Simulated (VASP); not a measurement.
Input:

```xyz
4
Lattice="4.4956 0.0000 0.0000 0.0000 3.1799 0.0000 0.0000 0.0000 3.1799" Properties=species:S:1:pos:R:3 pbc="T T T"
Ga     0.0000     0.0000     0.0000
Ga     2.2478     1.5900     1.5900
N      1.1239     0.0000     1.5900
N      3.3717     1.5900     0.0000
```

The numbers are results of PBEsol GGA, VASP's PBE PAW potentials (set 64) (plane waves; VASP), not measurements. Run with 520 eV cut-off, 5×6×6 Γ-centred mesh, Gaussian smearing of 0.050 eV, potentials Ga_d N.

Question: Predict the energy per atom (σ→0), band gap (on the k-mesh).

Answer: 
```yaml
band gap (on the k-mesh): 1.73 eV
energy per atom (σ→0): -6.560 eV/atom
```

Only differences to runs with the same potentials and settings are physical.

The compound is GaN in the zinc blende structure, a metastable form; wurtzite is the usual one. It was relaxed first. The start is the result of an earlier pass.
